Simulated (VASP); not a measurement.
Here is a VASP 6.6.1 calculation.

Contents of INCAR:

```
  PREC = Accurate
  ENCUT = 600
  EDIFF = 1E-7
  ISMEAR = -1
  SIGMA = 0.05
  LREAL = False
  LASPH = True
  NELM = 80
  ALGO = Normal
  ISIF = 3
  LWAVE = False
  LCHARG = False
  GGA = RE
  IVDW = 13
  IBRION = 2
  NSW = 60
  EDIFFG = -0.02
```

KPOINTS

```
Automatic mesh
0
Gamma
  9 9 9
```

Contents of POSCAR:

```
GaF
1.0
    0.0000000000      2.5769602800      2.5769602800
    2.5769602800      0.0000000000      2.5769602800
    2.5769602800      2.5769602800      0.0000000000
Ga F
1 1
Direct
    0.2500000000      0.2500000000      0.2500000000
    0.0000000000      0.0000000000      0.0000000000
```

Potentials or basis: VASP PAW PBE potentials, release 64 (Ga_d, F).

Run with:

```sh
$ cat potpaw_PBE.64/Ga_d/POTCAR potpaw_PBE.64/F/POTCAR > POTCAR
$ mpirun -np 1 vasp_std > vasp.out
```

Q: Predict the dispersion energy per atom.

A: -0.406 eV.

Q: What does it give for the space group after relaxing (to 0.05 Å)?

A: F-43m (No. 216).

Q: What does it give for the band gap on the k mesh?

A: 2.41 eV, indirect (least direct gap 2.42 eV).

Final structure:
```
CELL_PARAMETERS angstrom
0.00000 2.82455 2.82455
2.82455 0.00000 2.82455
2.82455 2.82455 0.00000
ATOMIC_POSITIONS crystal
Ga 0.25000 0.25000 0.25000
F 0.00000 0.00000 0.00000
```

Caveat: an odd mesh through Γ misses points on the zone boundary, where band edges often lie.

Run time: the revPBE+D4 cell relaxation behind this (2 atoms in its input) needed 2.9 min on one MPI rank of AMD EPYC 7R13 (Zen 3). The host was shared with other jobs.
